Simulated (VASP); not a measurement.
Consider the following.

```
CELL_PARAMETERS angstrom
      0.00000     2.81441     2.81441
      2.81441     0.00000     2.81441
      2.81441     2.81441     0.00000
ATOMIC_POSITIONS crystal
  Pb 0.00000 0.00000 0.00000
  F  0.25000 0.25000 0.25000
  F  0.75000 0.75000 0.75000
```

Level of theory: PBE GGA, VASP's PBE PAW potentials (set 64) (plane waves; VASP 6.6.1). Settings: 620 eV cut-off, 7×7×7 Γ-centred mesh, Gaussian smearing of 0.050 eV, potentials Pb_d F.

Energy and stress use the plane-wave basis of the starting cell.

### Question
The ions, cell shape and volume at an external pressure of 30.0 GPa are relaxed. Give the cell that the relaxation ends in.

### Answer

```
CELL_PARAMETERS angstrom
      0.00000     2.76093     2.76093
      2.76093     0.00000     2.76093
      2.76093     2.76093     0.00000
ATOMIC_POSITIONS crystal
  Pb 0.00000 0.00000 0.00000
  F  0.25000 0.25000 0.25000
  F  0.75000 0.75000 0.75000
```
Space group Fm-3m (225), at a tolerance of 0.03 Å.

### Question
How do energy and volume change from the first to the last step?

### Answer
The energy (σ→0) changes by +127.6 meV/atom and the volume by -5.6 %, in 3 ionic steps.

| step | E(σ→0) (eV) | max force (eV/Å) | pressure (GPa) | volume (Å³) |
|---|---|---|---|---|
| 1 | -13.8549 | 0.000 | 19.89 | 44.59 |
| 2 | -12.6856 | 0.000 | 48.06 | 38.80 |
| 3 | -13.4722 | 0.000 | 29.78 | 42.09 |

The compound is PbF2 in the fluorite structure, the β form. This run relaxes it under an external pressure of 30 GPa, where the fluorite structure is hypothetical: under pressure, real PbF2 turns to denser structures, first the cotunnite (α) form. Symmetry was kept, so distortions that lower it aren't found.
